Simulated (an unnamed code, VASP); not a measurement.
# Cross-check of MnI between VASP and the unnamed code

Wanted: the spread between two codes on one cell, functional and k mesh. The cell is invented: As first built, before any earlier steps moved the atoms (in the runner's words): it takes the CuI structure with some of its atoms replaced by other elements, volume scaled by an estimate. It may not be a known or stable phase. The cell is taken from a series of VASP runs on this material, whose earlier steps may have relaxed, scaled or displaced it; both programs get it as it stands.

Method: plane waves, with VASP 6.6.1 beside it; single point at r2SCAN, DFT+U and band structure at r2SCAN, DFT+U, in the unnamed code.

## 1. Set-up

Symmetry: F-43m, No. 216, cubic system. Conventional cell: a = 7.354 Å, b = 7.354 Å, c = 7.354 Å, α = 90.00°, β = 90.00°, γ = 90.00°. I has 4 Mn at 3.18 Å nearest. Nearest to Mn lie 4 I at 3.18 Å. As first built, before any earlier steps moved the atoms (in the runner's words): sites of the CuI structure (space group 216) filled with other elements, volume scaled by an estimate. Farther neighbours and most contacts between anions are not listed.

Coordinates:

```xyz
2
Lattice="0.0000 3.6770 3.6770 3.6770 0.0000 3.6770 3.6770 3.6770 0.0000" Properties=species:S:1:pos:R:3 pbc="T T T"
I     0.0000    0.0000    0.0000
Mn    1.8385    1.8385    1.8385
```

## 2. VASP: single point, r2SCAN, DFT+U

A single point gives forces, pressure and levels at one fixed geometry, so differences don't come from the geometry; what else differs is listed under the comparison.

Lines of VASP's logs that name or quote its potential files are left out.

INCAR

```
SYSTEM = MnI
PREC = Accurate
ENCUT = 400
EDIFF = 1E-06
NELM = 100
ISMEAR = -1
SIGMA = 0.05
LREAL = .FALSE.
ALGO = Normal
METAGGA = R2SCAN
LASPH = .TRUE.
ISPIN = 2
MAGMOM = 0 4
LDAU = .TRUE.
LDAUTYPE = 2
LDAUL = -1 2
LDAUU = 0 6
LDAUJ = 0 0
LDAUPRINT = 1
LMAXMIX = 4
LORBIT = 11
LWAVE = .FALSE.
LCHARG = .TRUE.
ISIF = 2
LELF = .TRUE.
LVHAR = .TRUE.
```

POSCAR

```
MnI
1.0
    0.0000000000      3.6770304868      3.6770304868
    3.6770304868      0.0000000000      3.6770304868
    3.6770304868      3.6770304868      0.0000000000
I Mn
1 1
Direct
    0.0000000000      0.0000000000      0.0000000000
    0.2500000000      0.2500000000      0.2500000000
```

KPOINTS

```
Automatic mesh
0
Gamma
5 5 5
0 0 0
```

PAW data sets: I and Mn_pv (PBE family, release 64).

On the command line:

```console
$ mpirun -np 1 vasp_std
```

Numbers of over 12 decimals in the logs are rounded to 6 here.

The log of the run:

```text
[banner, memory and clock lines left out]
running    1 mpi-ranks, on    1 nodes
 distrk:  each k-point on    1 cores,    1 groups
 distr:  one band on    1 cores,    1 groups

 POSCAR found type information on POSCAR I Mn
 POSCAR found :  2 types and       2 ions
|                                                                             |
|               ----> ADVICE to this user running VASP <----                  |
|                                                                             |
|     You enforced a specific xc type in the INCAR file but a different       |
|     [... a line on the potential file left out ...]
|     I HOPE YOU KNOW WHAT YOU ARE DOING!                                     |
|                                                                             |

 LDA part: xc-table for (None), standard interpolation
 POSCAR, INCAR and KPOINTS ok, starting setup
 FFT: planning ... GRIDC
 FFT: planning ... GRID_SOFT
 FFT: planning ... GRID
 WAVECAR not read
 entering main loop
       N       E                     dE             d eps       ncg     rms          rms(c)
DAV:   1     0.510652491404E+02    0.51065E+02   -0.95141E+03   800   0.871E+02
DAV:   2    -0.341184612178E+02   -0.85184E+02   -0.80717E+02   696   0.217E+02
DAV:   3    -0.383720024449E+02   -0.42535E+01   -0.42259E+01   792   0.512E+01
DAV:   4    -0.384391018486E+02   -0.67099E-01   -0.67082E-01   696   0.669E+00
DAV:   5    -0.384406364321E+02   -0.15346E-02   -0.15345E-02   768   0.108E+00    0.104E+01
DAV:   6    -0.368631273538E+02    0.15775E+01   -0.14600E+01   640   0.392E+01    0.103E+01
DAV:   7    -0.376210292040E+02   -0.75790E+00   -0.10022E+00   664   0.817E+00    0.509E+00
DAV:   8    -0.376791456818E+02   -0.58116E-01   -0.10557E-01   744   0.293E+00    0.281E+00
DAV:   9    -0.376905535559E+02   -0.11408E-01   -0.43562E-02   720   0.171E+00    0.572E-01
DAV:  10    -0.376947608904E+02   -0.42073E-02   -0.12396E-02   712   0.956E-01    0.226E-01
DAV:  11    -0.376961868597E+02   -0.14260E-02   -0.28046E-03   656   0.446E-01    0.942E-02
DAV:  12    -0.376964825577E+02   -0.29570E-03   -0.80646E-04   640   0.247E-01    0.569E-02
DAV:  13    -0.376967731736E+02   -0.29062E-03   -0.15494E-04   672   0.107E-01    0.336E-02
DAV:  14    -0.376967883847E+02   -0.15211E-04   -0.31696E-05   656   0.451E-02    0.156E-02
DAV:  15    -0.376968056888E+02   -0.17304E-04   -0.31222E-05   648   0.406E-02    0.683E-03
DAV:  16    -0.376968021648E+02    0.35240E-05   -0.10039E-05   568   0.226E-02    0.335E-03
DAV:  17    -0.376968015660E+02    0.59872E-06   -0.17253E-06   608   0.896E-03
   1 F= -.37696802E+02 E0= -.37695887E+02  d E =-.182901E-02  mag=     5.9840
```

Parts of OUTCAR (step 2):

```text
ion  position               nearest neighbor table
   1  0.000  0.000  0.000-   2 3.18   2 3.18   2 3.18   2 3.18
   2  0.250  0.250  0.250-   1 3.18   1 3.18   1 3.18   1 3.18

  LATTYP: Found a face centered cubic cell.
 ALAT       =     7.3540609736

 Subroutine GETGRP returns: Found 24 space group operations
 (whereof 24 operations were pure point group operations)

The static configuration has the point symmetry T_d .

 Found     10 irreducible k-points:

   k-points           NKPTS =     10   k-points in BZ     NKDIM =     10   number of bands    NBANDS=     16

   dimension x,y,z NGX =    36 NGY =   36 NGZ =   36
   dimension x,y,z NGXF=    72 NGYF=   72 NGZF=   72

   ENCUT  =  400.0 eV  29.40 Ry    5.42 a.u.   8.48  8.48  8.48*2*pi/ulx,y,z

   NELECT =      20.0000    total number of electrons

 k-points in reciprocal lattice and weights: Automatic mesh
   0.00000000  0.00000000  0.00000000       0.008
   0.20000000  0.00000000  0.00000000       0.064
   0.40000000  0.00000000  0.00000000       0.064
   0.20000000  0.20000000  0.00000000       0.048
   0.40000000  0.20000000  0.00000000       0.192
  -0.40000000  0.20000000  0.00000000       0.192
  -0.20000000  0.20000000  0.00000000       0.096
   0.40000000  0.40000000  0.00000000       0.048
  -0.40000000  0.40000000  0.00000000       0.096
  -0.40000000  0.40000000  0.20000000       0.192

atom =   2  type =  2  l = 2

 onsite density matrix

spin component  1

  0.9475 -0.0000 -0.0000  0.0000  0.0000
 -0.0000  0.9475 -0.0000  0.0000  0.0000
 -0.0000 -0.0000  0.9458 -0.0000  0.0000
  0.0000  0.0000 -0.0000  0.9475  0.0000
  0.0000  0.0000  0.0000  0.0000  0.9458

spin component  2

  0.0077  0.0000  0.0000 -0.0000  0.0000
  0.0000  0.0077  0.0000  0.0000 -0.0000
  0.0000  0.0000  0.0014 -0.0000 -0.0000
 -0.0000  0.0000 -0.0000  0.0077 -0.0000
  0.0000 -0.0000 -0.0000 -0.0000  0.0014

 occupancies and eigenvectors

  o =  0.0014  v =  0.0000  0.0000  0.0000  0.0000  0.0000 -0.0000  0.0000  0.0170  0.0000  0.9999      0.0000  0.0000  0.0000  0.0000  0.0000  0.0000  0.0000  0.0000  0.0000  0.0000
  o =  0.0014  v =  0.0000  0.0000  0.0000  0.0000  0.0000  0.0000  0.0000 -0.9999 -0.0000  0.0170      0.0000  0.0000  0.0000  0.0000  0.0000  0.0000  0.0000  0.0000  0.0000  0.0000
  o =  0.0077  v =  0.0000  0.0000  0.0000  0.0000  0.0000 -0.0005 -0.0004  0.0000 -1.0000  0.0000      0.0000  0.0000  0.0000  0.0000  0.0000  0.0000  0.0000  0.0000  0.0000  0.0000
  o =  0.0077  v =  0.0000  0.0000  0.0000  0.0000  0.0000  1.0000 -0.0063  0.0000 -0.0005  0.0000      0.0000  0.0000  0.0000  0.0000  0.0000  0.0000  0.0000  0.0000  0.0000  0.0000
  o =  0.0077  v =  0.0000  0.0000  0.0000  0.0000  0.0000  0.0063  1.0000  0.0000 -0.0004 -0.0000      0.0000  0.0000  0.0000  0.0000  0.0000  0.0000  0.0000  0.0000  0.0000  0.0000
  o =  0.9458  v =  0.0000  0.0000 -0.9918  0.0000  0.1276  0.0000  0.0000  0.0000  0.0000  0.0000      0.0000  0.0000  0.0000  0.0000  0.0000  0.0000  0.0000  0.0000  0.0000  0.0000
  o =  0.9458  v =  0.0000 -0.0000  0.1276 -0.0000  0.9918  0.0000  0.0000  0.0000  0.0000  0.0000      0.0000  0.0000  0.0000  0.0000  0.0000  0.0000  0.0000  0.0000  0.0000  0.0000
  o =  0.9475  v =  1.0000  0.0000  0.0000  0.0000  0.0000  0.0000  0.0000  0.0000  0.0000  0.0000      0.0000  0.0000  0.0000  0.0000  0.0000  0.0000  0.0000  0.0000  0.0000  0.0000
  o =  0.9475  v =  0.0000  0.8572  0.0000  0.5149  0.0000  0.0000  0.0000  0.0000  0.0000  0.0000      0.0000  0.0000  0.0000  0.0000  0.0000  0.0000  0.0000  0.0000  0.0000  0.0000
  o =  0.9475  v =  0.0000  0.5149  0.0000 -0.8572 -0.0000  0.0000  0.0000  0.0000  0.0000  0.0000      0.0000  0.0000  0.0000  0.0000  0.0000  0.0000  0.0000  0.0000  0.0000  0.0000

 average (electrostatic) potential at core
       1 -99.7473       2 -79.9399

 E-fermi :   2.5478

 spin component 1
 k-point     1 :       0.0000    0.0000    0.0000
  band No.  band energies     occupation
    ...
      9      -5.6576      1.00000
     10      -1.2350      1.00000
     11      -1.2350      1.00000
     12      -1.2350      1.00000
     13      -0.0772      1.00000
     14       4.7704      0.00000
     15       4.7705      0.00000
     16       4.7705      0.00000

 k-point     2 :       0.2000    0.0000    0.0000
  band No.  band energies     occupation
    ...
      9      -5.6579      1.00000
     10      -2.1885      1.00000
     11      -1.3356      1.00000
     12      -1.3356      1.00000
     13       0.8276      1.00000
     14       4.5011      0.00000
     15       4.9887      0.00000
     16       4.9888      0.00000

 k-point     3 :       0.4000    0.0000    0.0000
  band No.  band energies     occupation
    ...
      9      -5.6526      1.00000
     10      -3.0815      1.00000
     11      -1.4870      1.00000
     12      -1.4870      1.00000
     13       1.3590      1.00000
     14       5.0594      0.00000
     15       5.1461      0.00000
     16       5.1461      0.00000

 k-point     4 :       0.2000    0.2000    0.0000
  band No.  band energies     occupation
    ...
      9      -5.6530      1.00000
     10      -2.2255      1.00000
     11      -1.4969      1.00000
     12      -1.4969      1.00000
     13       1.1679      1.00000
     14       3.9333      0.00000
     15       5.3648      0.00000
     16       5.3649      0.00000

 k-point     5 :       0.4000    0.2000    0.0000
  band No.  band energies     occupation
    ...
      9      -5.6505      1.00000
     10      -2.8888      1.00000
     11      -1.7602      1.00000
     12      -1.6608      1.00000
     13       1.8329      1.00000
     14       3.9746      0.00000
     15       5.4272      0.00000
     16       5.7170      0.00000

 k-point     6 :      -0.4000    0.2000    0.0000
  band No.  band energies     occupation
    ...
      9      -5.6184      1.00000
     10      -3.1152      1.00000
     11      -1.9812      1.00000
     12      -1.6130      1.00000
     13       1.9774      0.99999
     14       4.6030      0.00000
     15       5.2767      0.00000
     16       5.5702      0.00000

  Total        0.0113792      0.0113792      0.0113792      0.0000000      0.0000000      0.0000000
  in kB        0.1833580      0.1833580      0.1833580      0.0000000      0.0000000      0.0000000
  external PRESSURE =       0.1833580 kB  Pullay stress =       0.0000000 kB

  energy-cutoff  :      400.00
  volume of cell :       99.43
      direct lattice vectors                 reciprocal lattice vectors
     0.000000000  3.677030487  3.677030487    -0.135979291  0.135979291  0.135979291
     3.677030487  0.000000000  3.677030487     0.135979291 -0.135979291  0.135979291
     3.677030487  3.677030487  0.000000000     0.135979291  0.135979291 -0.135979291

 POSITION                                       TOTAL-FORCE (eV/Angst)
 -----------------------------------------------------------------------------------
      0.00000      0.00000      0.00000        -0.000000     -0.000000     -0.000000
      1.83852      1.83852      1.83852         0.000000      0.000000      0.000000
 -----------------------------------------------------------------------------------
    total drift:                                0.000028      0.000028      0.000028

  FREE ENERGIE OF THE ION-ELECTRON SYSTEM (eV)
  ---------------------------------------------------
  free  energy   TOTEN  =       -37.6968015660 eV

  energy  without entropy=      -37.6949725524  energy(sigma->0) =      -37.69588706

 total charge
# of ion       s       p       d       tot
------------------------------------------
    1        1.513   2.816   0.015   4.343
    2        0.396   6.047   4.748  11.191
--------------------------------------------------
tot          1.909   8.863   4.763  15.535

 magnetization (x)
# of ion       s       p       d       tot
------------------------------------------
    1        0.035   0.102   0.012   0.149
    2        0.312   0.026   4.698   5.036
--------------------------------------------------
tot          0.348   0.127   4.709   5.184

[... 6 further parts left out ...]
```

The run ends at a pressure of 0.02 GPa.

(Part 1 of 2 ends here.)

[Lines on the potential files, build, host, timing and source positions are cut from VASP's logs without a mark.]

[Logs are printed without paths, hosts, clocks, repeated set-up lines and the standing remarks that a program may print on its own settings, such as how far it seeks lower states.]

[Hosts, paths, dates, database ids (printed as entryN), source tags and the programs' standing remarks are cut or masked in the printed files.]
